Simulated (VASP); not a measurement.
Method: r2SCAN meta-GGA, VASP's PBE PAW potentials (set 64) (plane waves; VASP). For the first row: Settings: 400 eV cut-off, 15×15×12 Γ-centred mesh, tetrahedra with Blöchl corrections, potentials W_sv Ge_d.

```tsv
system	energy (eV/atom)
GeW (relaxed from the WC structure, space group P-6m2)	-32.3617
W (bcc)	-51.3529
Ge (diamond)	-13.8670
```

The references are the elements' solids at the same level; no temperature or zero-point terms are added.  Spin-orbit coupling is left out. The GeW cell is hypothetical: tungsten and germanium placed on the sites of WC.

What is the formation energy per atom of GeW?

The references average (1×(-51.3529) + 1×(-13.8670))/2 = -32.6099 eV, so the formation energy is -32.3617 − (-32.6099) = 0.248 eV/atom.
